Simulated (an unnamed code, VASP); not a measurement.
**Co6BiN2 in two plane-wave programs**

One calculation is typed for both programs; each brings its own data sets and cutoff. How far apart do they land? The cell is invented: As first built, before any earlier steps moved the atoms: it takes the Fe2N structure with some of its atoms replaced by other elements, volume scaled by an estimate. It may not be a known or stable phase. The cell comes out of the VASP series on this material, whose earlier steps may have relaxed, scaled or displaced it; both programs get it as it stands.

Program: the unnamed code. Level of theory: plane waves, with VASP 6.6.1 beside it; relaxation of cell and atoms at PBE. Results are calculated unless marked as measured.

**1. The structure**

It takes space group P-31m (No. 162, trigonal). Conventional cell: a = 5.042 Å, b = 5.042 Å, c = 4.856 Å, α = 90.00°, β = 90.00°, γ = 120.00°. Nearest to Bi lie 12 Co at 2.79 to 2.81 Å. Nearest to Co lie 2 N at 1.89 Å. N has 6 Co at 1.89 Å nearest. As first built, before any earlier steps moved the atoms: sites of the Fe2N structure (space group 162) filled with other elements, volume scaled by an estimate. Farther neighbours and most contacts between anions are not listed.

**2. The unnamed code: relaxation of cell and atoms, PBE**

The unnamed code runs on its default PAW (the set named soft_2) files.

The relaxed volume is the usual yardstick between codes: its relative difference is about their pressure difference at one cell divided by the bulk modulus.

input.yaml reads:

```yaml
crystal:
  lattice:
    - [5.0422603916, 0.0, 0.0]
    - [-2.5211301958, 4.3667254723, 0.0]
    - [0.0, 0.0, 4.8560244645]
  atoms:
    - { symbol: Bi, position: [0.0, 0.0, 0.5] }
    - { symbol: Co, position: [0.5013361215, 0.0, 0.2495827157], spin: 2.0 }
    - { symbol: Co, position: [1.0, 0.5013361216, 0.2495827157], spin: 2.0 }
    - { symbol: Co, position: [0.4986638785, 0.4986638784, 0.2495827157], spin: 2.0 }
    - { symbol: Co, position: [0.0, 0.4986638784, 0.7504172843], spin: 2.0 }
    - { symbol: Co, position: [0.4986638785, 0.0, 0.7504172843], spin: 2.0 }
    - { symbol: Co, position: [0.5013361215, 0.5013361216, 0.7504172843], spin: 2.0 }
    - { symbol: "N", position: [0.66666667, 0.33333333, 0.0] }
    - { symbol: "N", position: [0.33333333, 0.66666667, 0.0] }
hamiltonian:
  xc: pbe
  pseudopotentials: { kind: paw }
magnetization:
  spin_polarized: true
kpoints:
  mp_grid: { grid: [5, 5, 5] }
scf:
  occupations: { method: fermi_dirac, width: 0.05 }
relax:
  f_tol: 0.01
  max_steps: 60
  cell: { stress_tol: 0.05 }
output:
  forces: true
  stress: true
```

Run with:

```bash
$ dft run input.yaml --threads 4 --pin off --max-ram 9216MiB --backend cpu --events-out ev --progress --plain --runs-dir out
```

Numbers of over 12 decimals in the logs are rounded to 6 here.

The program printed:

```text
Engine: dft, aarch64-unknown-linux-gnu
Pseudopotentials: kind: paw
Pseudopotential: Bi, paw, valence charge 15, recommended cutoff 420 eV (normal), Bi.paw
Pseudopotential: Co, paw, valence charge 17, recommended cutoff 420 eV (normal), Co.paw
Pseudopotential: N, paw, valence charge 5, recommended cutoff 420 eV (normal), N.paw
Functional definition: PBE
  parameter kappa = 0.804
  parameter beta = 0.066725
  exchange = pbe_x(kappa = kappa, mu = beta*pi^2/3)
  correlation = pbe_c(beta = beta)
Crystal: 9 atoms, lattice volume = 106.921 Å³
Basis set: ecut = 420 eV, 2135 PW (Γ), exchange–correlation on 72×72×72 points (8 copies of the dense FFT grid, shifted against one another)
Bands: 84, of which v1, the nominal top of the filled ones, is band 64 counted from 1 (63 counted from 0)
Symmetry: 12 space group operations
Space group: P-31m (ITA 162), of the structure as read, at distance tolerance 4.7e-5 Å
Magnetic group: BNS 162.73 (UNI 1303), of the structure as read, at distance tolerance 4.7e-5 Å
k-points: 19 of 125
Non-local potential: Bi, projectors of the file, l = 0: 2, l = 1: 2, l = 2: 2, l = 3: 2
Non-local potential: Co, projectors of the file, l = 0: 3, l = 1: 2, l = 2: 3, l = 3: 1
Non-local potential: N, projectors of the file, l = 0: 2, l = 1: 2, l = 2: 1
PAW form: soft (Blöchl's): semilocal exchange-correlation on the pseudo side does not see the compensation charge
PAW one-centre angular grid: Bi, 590 points (default); XC on 64 Gauss nodes
PAW one-centre angular grid: Co, 590 points (default); XC on 64 Gauss nodes
PAW one-centre angular grid: N, 110 points (default); XC on 64 Gauss nodes
Initial density: superposition of atomic densities (chi_scale 0.1, normalization cell, long waves kept (reshape's long-wave potential 0.07 eV rms))
Starting moments: Σ|m| = 12 μB on 6 of 9 sites
Initial wavefunctions: pseudopotential atomic-orbital guess
Functional: x = pbe(κ = 0.804, μ = 0.219515), c = pbe(β = 0.066725)
iter 1 solved again at ethr=2.41e-3 eV; its pass at ethr=3.10e-3 eV (dr2=3.06e0 eV) is discarded
SCF iter   1: F=—  HF=-43907.915666 eV  |F-HF|=—  |Δ(HF+E_count)|=         —  Δρ=3.09e-2 (↑2.47e-2 ↓3.09e-2)  dr2=3.07e0  dr2_m=2.78e-1  M=9.691 μB ∫|m|=10.179 μB  β_m=0.30  ethr=2.41e-3  ⟨swp⟩=1.2  Hψ=14997  notcnv=0
Mixer restart at iter 1: flushing history
preconditioner: auto → Kerker (q_TF=auto, 2.808 Å⁻¹)  [metal: Δε(μ)=0.008 eV  Ē_g=11.382 eV  σ=0.050 eV  W_gap=0.04  n_scr=28 (ndim 8)  ℏωp=31.9 eV  f_vac=0.015  D(μ)=15.46/eV (n_scr^D=228)]
spin=Collinear: Kerker preconditioning applied to the charge; magnetization (m = ρ↑ − ρ↓) channel mixes plain (no charge-response kernel on spin).
SCF iter   2: F=—  HF=-43911.460258 eV  |F-HF|=—  |Δ(HF+E_count)|=    3.54e0  Δρ=3.89e-2 (↑2.15e-2 ↓3.89e-2)  dr2=2.67e0  dr2_m=5.98e-1  M=8.853 μB ∫|m|=9.493 μB  β_m=0.65  ethr=2.41e-3  ⟨swp⟩=2.0  Hψ=3955  notcnv=0  defer=1
SCF iter   3: F=—  HF=-43916.575224 eV  |F-HF|=—  |Δ(HF+E_count)|=    5.11e0  Δρ=4.83e-2 (↑2.88e-2 ↓4.83e-2)  dr2=2.21e0  dr2_m=1.30e0  M=7.378 μB ∫|m|=8.274 μB  β_m=0.21  ethr=2.10e-3  ⟨swp⟩=2.3  Hψ=4834  notcnv=0  defer=67
SCF iter   4: F=—  HF=-43916.092786 eV  |F-HF|=—  |Δ(HF+E_count)|=   4.82e-1  Δρ=3.73e-2 (↑2.11e-2 ↓3.73e-2)  dr2=1.49e0  dr2_m=6.99e-1  M=6.981 μB ∫|m|=7.807 μB  β_m=0.20  ethr=1.74e-3  ⟨swp⟩=2.0  Hψ=3920  notcnv=0  defer=333
SCF iter   5: F=—  HF=-43918.148640 eV  |F-HF|=—  |Δ(HF+E_count)|=    2.06e0  Δρ=2.91e-2 (↑2.91e-2 ↓2.28e-2)  dr2=6.47e-1  dr2_m=5.67e-1  M=5.410 μB ∫|m|=6.310 μB  β_m=0.83  ethr=1.17e-3  ⟨swp⟩=2.0  Hψ=4612  notcnv=0  defer=341
SCF iter   6: F=—  HF=-43919.852157 eV  |F-HF|=—  |Δ(HF+E_count)|=    1.70e0  Δρ=2.16e-2 (↑2.16e-2 ↓1.09e-2)  dr2=1.88e-1  dr2_m=2.22e-1  M=2.437 μB ∫|m|=3.136 μB  β_m=0.92  ethr=5.09e-4  ⟨swp⟩=2.7  Hψ=5334  notcnv=0  defer=340
SCF iter   7: F=—  HF=-43920.011625 eV  |F-HF|=—  |Δ(HF+E_count)|=         —  Δρ=1.27e-2 (↑1.27e-2 ↓8.93e-3)  dr2=4.23e-2  dr2_m=1.06e-1  M=1.302 μB ∫|m|=1.556 μB  β_m=0.92  ethr=1.48e-4  ⟨swp⟩=2.0  Hψ=4836  notcnv=0  defer=340
Mixer restart at iter 7: flushing history
SCF iter   8: F=—  HF=-43920.031159 eV  |F-HF|=—  |Δ(HF+E_count)|=   1.95e-2  Δρ=1.30e-2 (↑2.79e-3 ↓1.30e-2)  dr2=1.21e-1  dr2_m=3.28e-2  M=1.127 μB ∫|m|=1.291 μB  β_m=0.96  ethr=3.33e-5  ⟨swp⟩=2.0  Hψ=6319  notcnv=0  defer=370
SCF iter   9: F=—  HF=-43920.079917 eV  |F-HF|=—  |Δ(HF+E_count)|=   4.88e-2  Δρ=1.32e-2 (↑1.32e-2 ↓7.36e-3)  dr2=2.26e-1  dr2_m=9.33e-3  M=1.031 μB ∫|m|=1.155 μB  β_m=0.75  ethr=3.33e-5  ⟨swp⟩=2.9  Hψ=6396  notcnv=0  defer=381
SCF iter  10: F=—  HF=-43920.015214 eV  |F-HF|=—  |Δ(HF+E_count)|=   6.47e-2  Δρ=1.60e-3 (↑1.09e-3 ↓1.60e-3)  dr2=1.80e-3  dr2_m=1.45e-3  M=0.883 μB ∫|m|=0.967 μB  β_m=0.81  ethr=3.33e-5  ⟨swp⟩=2.1  Hψ=6312  notcnv=0  defer=381
SCF iter  11: F=—  HF=-43920.015503 eV  |F-HF|=—  |Δ(HF+E_count)|=   2.88e-4  Δρ=1.42e-3 (↑1.42e-3 ↓7.89e-4)  dr2=2.13e-3  dr2_m=1.58e-4  M=0.835 μB ∫|m|=0.913 μB  β_m=0.90  ethr=1.42e-6  ⟨swp⟩=2.0  Hψ=5032  notcnv=0  defer=380
[...]
SCF iter  15: F=—  HF=-43920.015589 eV  |F-HF|=—  |Δ(HF+E_count)|=   7.40e-8  Δρ=2.20e-5 (↑8.94e-6 ↓2.20e-5)  dr2=7.67e-7  dr2_m=7.08e-8  M=0.818 μB ∫|m|=0.899 μB  β_m=0.99  ethr=1.86e-9  ⟨swp⟩=2.0  Hψ=3823  notcnv=0  defer=380
SCF iter  16: F=—  HF=-43920.015589 eV  |F-HF|=—  |Δ(HF+E_count)|=   3.91e-8  Δρ=4.23e-6 (↑3.21e-6 ↓4.23e-6)  dr2=1.03e-7  dr2_m=1.62e-9  M=0.819 μB ∫|m|=0.900 μB  β_m=0.99  ethr=6.04e-10  ⟨swp⟩=2.0  Hψ=3795  notcnv=0  defer=380
SCF iter  17: F=-43920.015589 eV  HF=-43920.015589 eV  |F-HF|=2.74e-8  |Δ(HF+E_count)|=   4.28e-8  Δρ=4.68e-6 (↑3.27e-6 ↓4.68e-6)  dr2=4.84e-8  dr2_m=5.48e-10  M=0.819 μB ∫|m|=0.900 μB  ethr=7.87e-11  ⟨swp⟩=2.3  Hψ=9934  notcnv=0
SCF 1 converged in 17 iterations: F = -43920.015589 eV  dr2 = 4.84e-8
  greatest PAW one-centre occupation: 1.001 electrons in one spin orbital (limit 2), on the Co atom at site 6 (counted from 0), in its partial waves of l = 1
relax step   1: F+E_penalty+E_count = -43920.01558865 eV  Δ(F+E_penalty+E_count) = +0.000e0 eV  max|allowed force component| = 2.837e-2 eV/Å  Δτ_max = 0.0000 Å  P = +0.099 GPa  Ω = 106.921 Å³  (17 SCF iters, dr2 threshold 1.00e-7 eV, accepted)
[...]
relax step   2: F+E_penalty+E_count = -43920.01641542 eV  Δ(F+E_penalty+E_count) = -8.268e-4 eV  max|allowed force component| = 1.955e-2 eV/Å  Δτ_max = 0.0014 Å  P = +0.002 GPa  Ω = 106.975 Å³  energy of the carried Pulay correction = -1.021e-4 eV  (7 SCF iters, dr2 threshold 9.00e-7 eV, accepted)
[...]
relax step   3: F+E_penalty+E_count = -43920.01690492 eV  Δ(F+E_penalty+E_count) = -4.895e-4 eV  max|allowed force component| = 7.036e-3 eV/Å  Δτ_max = 0.0024 Å  P = -0.035 GPa  Ω = 106.995 Å³  energy of the carried Pulay correction = -1.396e-4 eV  (9 SCF iters, dr2 threshold 3.43e-7 eV, accepted)
[...]
relax step   4: F+E_penalty+E_count = -43920.01688737 eV  Δ(F+E_penalty+E_count) = +1.755e-5 eV  max|allowed force component| = 3.008e-2 eV/Å  Δτ_max = 0.0039 Å  P = +0.079 GPa  Ω = 106.988 Å³  energy of the carried Pulay correction = -1.258e-4 eV  (9 SCF iters, dr2 threshold 1.30e-8 eV, rejected (line search))
[...]
relax step   5: F+E_penalty+E_count = -43920.01700090 eV  Δ(F+E_penalty+E_count) = -9.598e-5 eV  max|allowed force component| = 3.650e-3 eV/Å  Δτ_max = 0.0019 Å  P = +0.015 GPa  Ω = 106.979 Å³  energy of the carried Pulay correction = -1.082e-4 eV  (11 SCF iters, accepted)
[...]
relax step   6: F+E_penalty+E_count = -43920.01701752 eV  Δ(F+E_penalty+E_count) = -1.663e-5 eV  max|allowed force component| = 3.650e-3 eV/Å  Δτ_max = 0.0000 Å  P = +0.017 GPa  Ω = 106.979 Å³  stress off target by 2.11e-2 GPa  SCF on the basis re-selected at this cell (its energy is not comparable with the rows above)  (8 SCF iters)
basis re-selected at this cell: Δ(F+E_penalty+E_count) = -1.663e-5 eV, ΔP = +0.002 GPa vs the last step (what re-selecting the basis moved, of the pressure what is left beyond the Pulay correction that the steps carried, after the strain that the cell walked since its last selection, with what the two solves' SCF thresholds leave and, on support functions, any second-order correction that the steps lacked; it is no m [...]
SCF converged after 8 iterations
Magnetization: 0.6545 μB (63.8273 up, 63.1727 down)
Absolute magnetization: 0.7192 μB (∫|ρ↑−ρ↓|, with the PAW one-centre terms)
Spin contamination: 0.0044 ħ² per cell (⟨S²⟩ above its minimum at these occupations)
Per-site moments (μB) at R_I (Å): [(-0.00446538, 1.153780), (0.105742, 0.781027), (0.105742, 0.781027), (0.105742, 0.781027), (0.105742, 0.781027), (0.105742, 0.781027), (0.105742, 0.781027), (-0.00436011, 0.781027), (-0.00436011, 0.781027)]
Free energy (F): -43920.017018 eV
Harris-Foulkes:  -43920.017018 eV  (|F-HF|=7.28e-12)
Internal energy: -43919.926247 eV  (E = F + TS)
E sigma→0 (E₀):  -43919.971632 eV
Entropy (-TS):   -0.090771 eV (-10.086 meV/atom)
Fermi energy:    16.135486 eV
--- Per-component energies (eV) ---
  E_band       = -1665.233347
  E_kinetic    = 3291.986447
  E_local      = -22127.286622  (includes V_loc(G=0)·N_el)
  E_nonlocal   = 3406.795875
  E_hartree    = 9287.646204
  E_xc         = -1221.940759
  E_vxc        = -1524.296714  (∫ρ·V_xc dr)
  E_paw        = -20027.005393  (= ΣΔE_a)
  E_vpaw       = -3287.724451  (= ΣTr[D̂ρ^β])
  E_aug_tail   = 0.000171  (compensation charges beyond the density's cutoff)
  E_ewald      = -16530.122170
  E_smearing   = -0.090771  (= −TS)
  E_closure    = -0.000000  (closes the sum)
  Σ components = -43920.017018   (vs F -43920.017018, Δ=0.00e0)
--- Forces (eV/Å), atoms counted from 1 ---
  atom   1  Bi     0.00000000     0.00000000     0.00000000
  atom   2  Co    -0.00364993     0.00000000     0.00169089
  atom   3  Co     0.00182497    -0.00316094     0.00169089
  atom   4  Co     0.00182497     0.00316094     0.00169089
  atom   5  Co    -0.00182497     0.00316094    -0.00169089
  atom   6  Co     0.00364993     0.00000000    -0.00169089
  atom   7  Co    -0.00182497    -0.00316094    -0.00169089
  atom   8  N      0.00000000     0.00000000     0.00000000
  atom   9  N      0.00000000    -0.00000000     0.00000000
  max |Σ_I F_I| component: 2.80e-17 eV/Å
--- Stress (GPa, compression-positive) ---
        0.015456       0.000000      -0.000000
        0.000000       0.015456      -0.000000
       -0.000000       0.000000       0.021127
  P = ⅓ Tr σ = 0.0173 GPa (0.173 kbar)
--- Relaxed structure (5 steps of the walk, 4 accepted, 1 SCFs on fresh bases) ---
  F+E_penalty+E_count = -43920.01701752 eV   max|allowed force component| = 3.650e-3 eV/Å   (the final SCF, on the basis selected at the relaxed cell)
  cell:  # Å, volume = 106.9785 Å³
    - [5.035161, 0, 0]
    - [-2.517580, 4.360577, 0]
    - [0, 0, 4.872360]
  atoms:
    - { symbol: Bi, position: [0, 0, 0.5] }
    - { symbol: Co, position: [0.500398, 0, 0.249027] }
    - { symbol: Co, position: [1.000000, 0.500398, 0.249027] }
    - { symbol: Co, position: [0.499602, 0.499602, 0.249027] }
    - { symbol: Co, position: [-2.775557561562891e-17, 0.499602, 0.750973] }
    - { symbol: Co, position: [0.499602, 0, 0.750973] }
    - { symbol: Co, position: [0.500398, 0.500398, 0.750973] }
    - { symbol: N, position: [0.666667, 0.333333, 0] }
    - { symbol: N, position: [0.333333, 0.666667, 0] }
```

Wall time 43 s (4 threads of Arm Neoverse V2, shared host); peak memory 0.71 GiB.

(Part 1 of 2 ends here.)

[Lines on the potential files, build, host, timing and source positions are cut from VASP's logs without a mark.]

[Logs are printed without paths, hosts, clocks, repeated set-up lines and the standing remarks that a program may print on its own settings, such as how far it seeks lower states.]

[Hosts, paths, dates, database ids (printed as entryN), source tags and the programs' standing remarks are cut or masked in the printed files.]
